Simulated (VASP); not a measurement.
```
CuZn
1.0
    2.90691     0.00000     0.00000
    0.00000     2.90691     0.00000
    0.00000     0.00000     2.90691
Zn Cu
1 1
Direct
  0.50000   0.50000   0.50000
  0.00000   0.00000   0.00000
```

Calculation: PBEsol GGA, VASP's PBE PAW potentials (set 64) (plane waves; VASP 6.6.1). Numerical set-up: 480 eV cut-off, 16×16×16 Γ-centred mesh, first-order Methfessel-Paxton smearing of 0.10 eV, potentials Zn Cu.

Each row applies one change to this cell, which was relaxed at other settings and keeps the small stress of the first row; at a fixed cut-off the stress holds a Pulay part, so it need not integrate to ΔE exactly. Stress is in GPa, positive when the cell is compressed.

```tsv
change	ΔE (meV/atom)	σxx	σyy	σzz	largest shear component, with its sign (GPa)	largest force (eV/Å)
none	0.0	0.71	0.71	0.71	0.00	0.000
isotropic strain of +0.5 %	0.1	-1.30	-1.30	-1.30	0.00	0.000
isotropic strain of -0.5 %	2.3	2.89	2.89	2.89	0.00	0.000
isotropic strain of +1.0 %	2.4	-3.16	-3.16	-3.16	0.00	0.000
isotropic strain of -1.0 %	7.2	5.25	5.25	5.25	0.00	0.000
isotropic strain of +1.5 %	(withheld)	(withheld)	(withheld)	(withheld)	(withheld)	(withheld)
isotropic strain of -1.5 %	14.7	7.79	7.79	7.79	0.00	0.000
isotropic strain of +2.0 %	13.4	-6.45	-6.45	-6.45	0.00	0.000
isotropic strain of -2.0 %	25.2	10.54	10.54	10.54	0.00	0.000
isotropic strain of +2.5 %	21.7	-7.90	-7.90	-7.90	0.00	0.000
isotropic strain of -2.5 %	(withheld)	(withheld)	(withheld)	(withheld)	(withheld)	(withheld)
isotropic strain of +3.0 %	31.9	-9.23	-9.23	-9.23	0.00	0.000
isotropic strain of -3.0 %	55.4	16.71	16.71	16.71	0.00	0.000
```

Question: What belongs in the gaps?

Answer: 
- isotropic strain of +1.5 %, ΔE (meV/atom): 6.9
- isotropic strain of +1.5 %, σxx: -4.87
- isotropic strain of +1.5 %, σyy: -4.87
- isotropic strain of +1.5 %, σzz: -4.87
- isotropic strain of +1.5 %, largest shear component, with its sign (GPa): 0.00
- isotropic strain of +1.5 %, largest force (eV/Å): 0.000
- isotropic strain of -2.5 %, ΔE (meV/atom): 38.7
- isotropic strain of -2.5 %, σxx: 13.51
- isotropic strain of -2.5 %, σyy: 13.51
- isotropic strain of -2.5 %, σzz: 13.51
- isotropic strain of -2.5 %, largest shear component, with its sign (GPa): 0.00
- isotropic strain of -2.5 %, largest force (eV/Å): 0.000

Failed runs are left out, and for metals the shear rows, which the mesh's noise covers.

The compound is CuZn in the CsCl type structure. The electron count is odd and the run is not spin-polarised, which forces a metal.
